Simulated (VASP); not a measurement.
OSZICAR of a VASP run for the elastic constants of Ru (space group P6_3/mmc) by finite differences (IBRION = 6), where the numbered steps after the first are small distortions:

File OSZICAR:
```
...
DAV:   5    -0.203200138054E+02   -0.35153E-03   -0.75001E-04  4652   0.253E-01    0.107E-01
DAV:   6    -0.203200889584E+02   -0.75153E-04   -0.10299E-04  5478   0.953E-02    0.239E-02
DAV:   7    -0.203200857347E+02    0.32236E-05   -0.44406E-06  4660   0.205E-02    0.378E-03
DAV:   8    -0.203200855926E+02    0.14217E-06   -0.37419E-07  3784   0.475E-03    0.972E-04
DAV:   9    -0.203200856679E+02   -0.75377E-07   -0.24630E-08  2252   0.132E-03
   7 F= -.20320086E+02 E0= -.20319858E+02  d E =-.684116E-03
       N       E                     dE             d eps       ncg     rms          rms(c)
DAV:   1    -0.205183672259E+02   -0.19828E+00   -0.55497E+00 18156   0.245E+01    0.324E+00
DAV:   2    -0.203487414553E+02    0.16963E+00   -0.39394E-01 18222   0.662E+00    0.899E-01
DAV:   3    -0.203318156979E+02    0.16926E-01   -0.52307E-02 19662   0.194E+00    0.318E-01
DAV:   4    -0.203318629678E+02   -0.47270E-04   -0.42763E-03 24910   0.529E-01    0.114E-01
DAV:   5    -0.203319777283E+02   -0.11476E-03   -0.29390E-04 19948   0.154E-01    0.509E-02
DAV:   6    -0.203319829768E+02   -0.52485E-05   -0.55455E-05 19908   0.767E-02    0.113E-02
DAV:   7    -0.203319833326E+02   -0.35582E-06   -0.29591E-06 24298   0.170E-02    0.421E-03
DAV:   8    -0.203319834125E+02   -0.79880E-07   -0.84110E-08 10342   0.327E-03
   8 F= -.20331983E+02 E0= -.20331574E+02  d E =-.122712E-02
       N       E                     dE             d eps       ncg     rms          rms(c)
DAV:   1    -0.204818513173E+02   -0.14987E+00   -0.30139E+00 18610   0.139E+01    0.238E+00
DAV:   2    -0.203555051098E+02    0.12635E+00   -0.16876E-01 18662   0.370E+00    0.976E-01
DAV:   3    -0.203320825846E+02    0.23423E-01   -0.94371E-02 21816   0.213E+00    0.269E-01
DAV:   4    -0.203319559679E+02    0.12662E-03   -0.29867E-03 18942   0.662E-01    0.151E-01
DAV:   5    -0.203320022886E+02   -0.46321E-04   -0.31723E-04 22406   0.145E-01    0.581E-02
DAV:   6    -0.203319828385E+02    0.19450E-04   -0.63523E-05 18756   0.782E-02    0.113E-02
DAV:   7    -0.203319831678E+02   -0.32926E-06   -0.23725E-06 22204   0.148E-02    0.186E-03
DAV:   8    -0.203319831559E+02    0.11894E-07   -0.37609E-08  9516   0.207E-03
   9 F= -.20331983E+02 E0= -.20331574E+02  d E =-.122746E-02
       N       E                     dE             d eps       ncg     rms          rms(c)
DAV:   1    -0.204405997581E+02   -0.10862E+00   -0.25577E+00 15486   0.142E+01    0.132E+00
DAV:   2    -0.203785742173E+02    0.62026E-01   -0.55413E-02 15680   0.246E+00    0.667E-01
DAV:   3    -0.203403384239E+02    0.38236E-01   -0.45315E-02 18746   0.163E+00    0.185E-01
DAV:   4    -0.203348955241E+02    0.54429E-02   -0.33732E-03 19140   0.577E-01    0.615E-02
DAV:   5    -0.203320521894E+02    0.28433E-02   -0.67783E-04 19944   0.186E-01    0.242E-02
DAV:   6    -0.203318911361E+02    0.16105E-03   -0.19814E-05 17916   0.453E-02    0.469E-03
DAV:   7    -0.203318775115E+02    0.13625E-04   -0.50661E-07 18600   0.496E-03    0.130E-03
DAV:   8    -0.203318798002E+02   -0.22887E-05   -0.21963E-08  8196   0.135E-03    0.328E-04
DAV:   9    -0.203318805322E+02   -0.73203E-06   -0.30189E-09  7904   0.516E-04    0.183E-04
DAV:  10    -0.203318803475E+02    0.18466E-06   -0.93615E-10  7834   0.236E-04    0.328E-05
DAV:  11    -0.203318802846E+02    0.62985E-07   -0.37672E-10  7810   0.131E-04
  10 F= -.20331880E+02 E0= -.20331384E+02  d E =-.148943E-02
       N       E                     dE             d eps       ncg     rms          rms(c)
DAV:   1    -0.204656728310E+02   -0.13379E+00   -0.30465E+00 15964   0.142E+01    0.227E+00
DAV:   2    -0.203566475286E+02    0.10903E+00   -0.13314E-01 16030   0.356E+00    0.993E-01
DAV:   3    -0.203316943948E+02    0.24953E-01   -0.85605E-02 19012   0.223E+00    0.231E-01
DAV:   4    -0.203318269800E+02   -0.13259E-03   -0.24165E-03 16706   0.607E-01    0.159E-01
DAV:   5    -0.203318870074E+02   -0.60027E-04   -0.18542E-04 21036   0.111E-01    0.658E-02
DAV:   6    -0.203318803663E+02    0.66412E-05   -0.45958E-05 15754   0.901E-02    0.679E-03
DAV:   7    -0.203318805490E+02   -0.18277E-06   -0.18186E-06 17970   0.169E-02    0.269E-03
DAV:   8    -0.203318805727E+02   -0.23718E-07   -0.35180E-08  8130   0.203E-03
  11 F= -.20331881E+02 E0= -.20331384E+02  d E =-.148942E-02
       N       E                     dE             d eps       ncg     rms          rms(c)
DAV:   1    -0.204095848027E+02   -0.77704E-01   -0.25134E+00 15616   0.132E+01    0.134E+00
DAV:   2    -0.203590654817E+02    0.50519E-01   -0.56420E-02 15778   0.245E+00    0.673E-01
DAV:   3    -0.203350531487E+02    0.24012E-01   -0.43154E-02 18388   0.161E+00    0.186E-01
DAV:   4    -0.203327605008E+02    0.22926E-02   -0.34240E-03 19730   0.585E-01    0.643E-02
DAV:   5    -0.203319157478E+02    0.84475E-03   -0.52751E-04 19864   0.177E-01    0.262E-02
DAV:   6    -0.203318778233E+02    0.37925E-04   -0.19601E-05 17552   0.444E-02    0.408E-03
DAV:   7    -0.203318804760E+02   -0.26528E-05   -0.51183E-07 18856   0.566E-03    0.824E-04
DAV:   8    -0.203318805894E+02   -0.11338E-06   -0.13343E-08  8116   0.104E-03    0.400E-04
DAV:   9    -0.203318806738E+02   -0.84385E-07   -0.31000E-09  7858   0.418E-04
  12 F= -.20331881E+02 E0= -.20331383E+02  d E =-.149352E-02
       N       E                     dE             d eps       ncg     rms          rms(c)
DAV:   1    -0.204653924189E+02   -0.13351E+00   -0.33747E+00 16044   0.149E+01    0.227E+00
DAV:   2    -0.203566893619E+02    0.10870E+00   -0.13444E-01 16084   0.359E+00    0.993E-01
DAV:   3    -0.203316857424E+02    0.25004E-01   -0.85022E-02 18874   0.222E+00    0.227E-01
DAV:   4    -0.203318277866E+02   -0.14204E-03   -0.25043E-03 16780   0.610E-01    0.158E-01
DAV:   5    -0.203318893891E+02   -0.61602E-04   -0.20318E-04 21078   0.111E-01    0.646E-02
DAV:   6    -0.203318805136E+02    0.88754E-05   -0.49630E-05 15738   0.918E-02    0.736E-03
DAV:   7    -0.203318807078E+02   -0.19416E-06   -0.19163E-06 18372   0.178E-02    0.258E-03
DAV:   8    -0.203318807350E+02   -0.27158E-07   -0.37709E-08  8170   0.202E-03
  13 F= -.20331881E+02 E0= -.20331383E+02  d E =-.149349E-02
       N       E                     dE             d eps       ncg     rms          rms(c)
DAV:   1    -0.203472947253E+02   -0.15414E-01   -0.26565E+00 18892   0.258E+01    0.743E-01
DAV:   2    -0.203431458101E+02    0.41489E-02   -0.13891E-01 18128   0.444E+00    0.460E-01
DAV:   3    -0.203346245917E+02    0.85212E-02   -0.29665E-02 20762   0.144E+00    0.633E-02
DAV:   4    -0.203351694337E+02   -0.54484E-03   -0.18098E-03 23628   0.365E-01    0.253E-02
DAV:   5    -0.203351923337E+02   -0.22900E-04   -0.34346E-05 21772   0.676E-02    0.607E-03
DAV:   6    -0.203351894744E+02    0.28592E-05   -0.11062E-06 21368   0.122E-02    0.144E-03
DAV:   7    -0.203351881029E+02    0.13716E-05   -0.50752E-08  9878   0.392E-03    0.279E-04
DAV:   8    -0.203351879313E+02    0.17156E-06   -0.10048E-08  9338   0.106E-03    0.113E-04
DAV:   9    -0.203351878843E+02    0.47039E-07   -0.16274E-09  9160   0.425E-04
  14 F= -.20335188E+02 E0= -.20334738E+02  d E =-.135091E-02
       N       E                     dE             d eps       ncg     rms          rms(c)
DAV:   1    -0.203211906844E+02    0.13997E-01   -0.32220E+00 22168   0.311E+01    0.210E-01
DAV:   2    -0.203355701216E+02   -0.14379E-01   -0.15894E-01 18324   0.408E+00    0.106E-01
DAV:   3    -0.203352521294E+02    0.31799E-03   -0.17933E-03 19754   0.533E-01    0.382E-02
DAV:   4    -0.203351961890E+02    0.55940E-04   -0.16505E-04 18868   0.169E-01    0.152E-02
DAV:   5    -0.203351872835E+02    0.89055E-05   -0.26617E-05 19242   0.767E-02    0.205E-03
DAV:   6    -0.203351873782E+02   -0.94694E-07   -0.15877E-06 19498   0.143E-02    0.116E-03
DAV:   7    -0.203351873693E+02    0.88871E-08   -0.66725E-08 10234   0.296E-03
  15 F= -.20335187E+02 E0= -.20334737E+02  d E =-.135085E-02
       N       E                     dE             d eps       ncg     rms          rms(c)
DAV:   1    -0.203184639184E+02    0.16723E-01   -0.31638E+00  7502   0.338E+01    0.141E-01
DAV:   2    -0.203340649146E+02   -0.15601E-01   -0.15851E-01  6048   0.461E+00    0.887E-02
DAV:   3    -0.203341107002E+02   -0.45786E-04   -0.15429E-03  7460   0.383E-01    0.571E-02
DAV:   4    -0.203342250599E+02   -0.11436E-03   -0.36045E-04  6122   0.261E-01    0.111E-02
DAV:   5    -0.203342603015E+02   -0.35242E-04   -0.33667E-05  6252   0.658E-02    0.631E-03
DAV:   6    -0.203342697492E+02   -0.94477E-05   -0.40804E-06  6442   0.198E-02    0.189E-03
DAV:   7    -0.203342717424E+02   -0.19932E-05   -0.39043E-07  6198   0.666E-03    0.449E-04
DAV:   8    -0.203342717523E+02   -0.99576E-08   -0.35098E-08  3094   0.157E-03
  16 F= -.20334272E+02 E0= -.20333786E+02  d E =-.145710E-02
       N       E                     dE             d eps       ncg     rms          rms(c)
DAV:   1    -0.203089800371E+02    0.25292E-01   -0.54565E+00  7544   0.435E+01    0.213E-01
DAV:   2    -0.203347316177E+02   -0.25752E-01   -0.26713E-01  6050   0.565E+00    0.135E-01
DAV:   3    -0.203344822323E+02    0.24939E-03   -0.26074E-03  7236   0.474E-01    0.778E-02
DAV:   4    -0.203342867358E+02    0.19550E-03   -0.48127E-04  6140   0.288E-01    0.174E-02
DAV:   5    -0.203342745050E+02    0.12231E-04   -0.46604E-05  6348   0.772E-02    0.953E-03
DAV:   6    -0.203342719856E+02    0.25195E-05   -0.61104E-06  6478   0.315E-02    0.288E-03
DAV:   7    -0.203342718826E+02    0.10292E-06   -0.65099E-07  6616   0.987E-03    0.674E-04
DAV:   8    -0.203342718833E+02   -0.61209E-09   -0.37325E-08  3100   0.186E-03
  17 F= -.20334272E+02 E0= -.20333786E+02  d E =-.145711E-02
```

Q: Which electronic solver shows in the log?

A: It is blocked Davidson (ALGO = Normal, or the opening steps of other solvers). The INCAR had ALGO = Normal.

Q: Can the final energy be trusted as converged?

A: The calculation finished and met its thresholds. But the last energy is that of a slightly distorted crystal, not of Ru at rest, which is the first step. It stopped with EDIFF = 1E-7, NELM = 100 (PBEsol GGA, plane waves, VASP's PBE PAW potentials (set 64)).

The structure comes from a measured Ru entry (P6_3/mmc) of the Crystallography Open Database, whose conditions weren't checked. It was relaxed first.
